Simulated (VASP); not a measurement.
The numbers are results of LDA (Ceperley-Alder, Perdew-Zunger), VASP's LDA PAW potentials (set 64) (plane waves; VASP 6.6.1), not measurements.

Input for VASP

**POSCAR**
```
Ca(CdP)2
4.2021470
  0.9999998922   0.0000000000   0.0000000000
 -0.4999999461   0.8660254216   0.0000000000
  0.0000000000   0.0000000000   1.6249490299
Ca Cd P
1 2 2
direct
  1.0000000000   0.0000000000   0.0000000000
  0.3333330000   0.6666670000   0.6383010945
  0.6666670000   0.3333330000   0.3616989055
  0.6666670000   0.3333330000   0.7635405556
  0.3333330000   0.6666670000   0.2364594444
```

### KPOINTS
```
k-points along high-symmetry lines
10
Line-mode
Reciprocal
  0.000000   0.000000   0.000000 ! GAMMA
  0.500000   0.000000   0.000000 ! M

  0.500000   0.000000   0.000000 ! M
  0.333333   0.333333   0.000000 ! K

  0.333333   0.333333   0.000000 ! K
  0.000000   0.000000   0.000000 ! GAMMA

  0.000000   0.000000   0.000000 ! GAMMA
  0.000000   0.000000   0.500000 ! A

  0.000000   0.000000   0.500000 ! A
  0.500000   0.000000   0.500000 ! L

  0.500000   0.000000   0.500000 ! L
  0.333333   0.333333   0.500000 ! H

  0.333333   0.333333   0.500000 ! H
  0.000000   0.000000   0.500000 ! A

  0.500000   0.000000   0.500000 ! L
  0.500000   0.000000   0.000000 ! M

  0.333333   0.333333   0.500000 ! H
  0.333333   0.333333   0.000000 ! K
```

**INCAR**
```
SYSTEM=Ca(CdP)2
PREC=Accurate; ENCUT=400; LREAL=F
LASPH=T; ICHARG=11
EDIFF=1E-7; NELM=100; ALGO=Normal
LMAXMIX=4
ISMEAR=0; SIGMA=0.05
LWAVE=F; LCHARG=F; LORBIT=11
```

POTCAR, in this order: Ca_sv Cd P (LDA.64 set). Program: vasp_std. Read from the step before: CHGCAR.

Output

File OSZICAR:
```
       N       E                     dE             d eps       ncg     rms          rms(c)
DAV:   1     0.290488709368E+03    0.29049E+03   -0.19194E+04  4680   0.133E+03
DAV:   2    -0.292433520566E+01   -0.29341E+03   -0.28864E+03  4894   0.377E+02
DAV:   3    -0.189112716512E+02   -0.15987E+02   -0.15700E+02  6950   0.823E+01
DAV:   4    -0.193068762746E+02   -0.39560E+00   -0.39454E+00  7014   0.916E+00
DAV:   5    -0.193145273330E+02   -0.76511E-02   -0.76438E-02  6306   0.109E+00
DAV:   6    -0.193146926724E+02   -0.16534E-03   -0.16532E-03  6560   0.140E-01
DAV:   7    -0.193146978746E+02   -0.52022E-05   -0.52021E-05  6640   0.209E-02
DAV:   8    -0.193146980131E+02   -0.13853E-06   -0.13848E-06  5574   0.309E-03
DAV:   9    -0.193146980190E+02   -0.59363E-08   -0.58970E-08  4498   0.637E-04
   1 F= -.19314698E+02 E0= -.19314698E+02  d E =-.358984E-18
```

**OUTCAR**
```
 val. band max:        4.1143695474   @ k =   0.0000   0.0000   0.0000

 cond. band min:       5.0542715398   @ k =   0.0000   0.0000   0.0000



 k-point     1 :       0.0000    0.0000    0.0000
  band No.  band energies     occupation
      1     -36.0649      2.00000
      2     -17.4746      2.00000
      3     -17.3758      2.00000
      4     -17.3757      2.00000
      5      -7.3972      2.00000
      6      -6.7038      2.00000
      7      -5.1167      2.00000
      8      -5.1167      2.00000
      9      -5.0818      2.00000
     10      -5.0818      2.00000
     11      -4.6646      2.00000
     12      -4.6646      2.00000
     13      -4.4719      2.00000
     14      -4.2673      2.00000
     15      -4.2673      2.00000
     16      -4.1802      2.00000
     17      -1.2277      2.00000
     18       2.7012      2.00000
     19       2.7012      2.00000
     20       3.9651      2.00000
     21       4.1144      2.00000
     22       4.1144      2.00000
     23       5.0543      0.00000
     24       5.2607      0.00000
     25       6.4262      0.00000
     26       6.6194      0.00000

 k-point     2 :       0.0556    0.0000    0.0000
  band No.  band energies     occupation
      1     -36.0647      2.00000
      2     -17.4740      2.00000
      3     -17.3783      2.00000
      4     -17.3763      2.00000
      5      -7.3762      2.00000
      6      -6.6998      2.00000
      7      -5.1138      2.00000
      8      -5.1118      2.00000
      9      -5.0765      2.00000
     10      -5.0754      2.00000
     11      -4.6722      2.00000
     12      -4.6654      2.00000
     13      -4.4710      2.00000
     14      -4.2802      2.00000
     15      -4.2678      2.00000
     16      -4.1561      2.00000
     17      -1.1894      2.00000
     18       2.4714      2.00000
     19       2.6729      2.00000
     20       3.7566      2.00000
     21       4.0155      2.00000
     22       4.0355      2.00000
     23       5.2726      0.00000
...
```

The density is held fixed in this step, so its total energy and stress have no physical meaning.

The structure comes from a computed database's CaCd2P2 entry (P-3m1); how it stands against other phases isn't given here. It was relaxed first, which changed the volume by -7 %.
